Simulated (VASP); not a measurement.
VASP runs on TiPt3 (space group Pm-3m) share one base input (PBE GGA, plane waves, VASP's PBE PAW potentials (set 64)) and change the settings named in each case.

**INCAR**
```
# general
SYSTEM  = TiPt3
PREC    = Accurate
ENCUT   = 300
LREAL   = F
LASPH   = T

# electronic loop
EDIFF   = 1E-6
NELM    = 100
ALGO    = Normal
LMAXMIX = 6

# smearing
ISMEAR  = 0
SIGMA   = 0.136

# functional
GGA     = PE

# ions
ISIF    = 2

# output
LWAVE   = F
LCHARG  = F
```

File KPOINTS:
```
kpoints
0
Gamma
 11 11 11
```

**POSCAR**
```
TiPt3
1
    4.0006660000     0.0000000000     0.0000000000
    0.0000000000     4.0006660000     0.0000000000
    0.0000000000     0.0000000000     4.0006660000
Ti Pt
1 3
Direct
  0.0000000000   0.0000000000   0.0000000000
  0.5000000000   0.5000000000   0.0000000000
  0.0000000000   0.5000000000   0.5000000000
  0.5000000000   0.0000000000   0.5000000000
```

POTCAR, in this order: Ti_sv Pt (PBE.64 set). Program: vasp_std.

```tsv
change	E(σ→0) (eV/atom)	pressure (GPa)	−TS (eV)
base run	-7.3721	-9.25	-0.0103
GGA = PS	-8.1261	-17.53	-0.0102
GGA_COMPAT = .FALSE., LNONCOLLINEAR = .TRUE., LSORBIT = .TRUE., MAGMOM = 0.0 0.0 0.0 0.0 0.0 0.0 0.0 0.0 0.0 0.0 0.0 0.0, program vasp_ncl	-7.6405	-9.19	-0.0098
KPOINTS 4×4×4 Γ-centred mesh	?	?	?
```

Problem. Complete the blanks.

Solution. 
- KPOINTS 4×4×4 Γ-centred mesh, E(σ→0) (eV/atom): -7.3720
- KPOINTS 4×4×4 Γ-centred mesh, pressure (GPa): -9.47
- KPOINTS 4×4×4 Γ-centred mesh, −TS (eV): -0.0190

Energies of different potentials or functionals have different zeros. At this cut-off the stress carries a Pulay error, which pulls relaxed volumes low.

The structure comes from a computed database's TiPt3 entry; how it stands against other phases isn't given here. The cell was not relaxed at this level, and it may have been scaled.
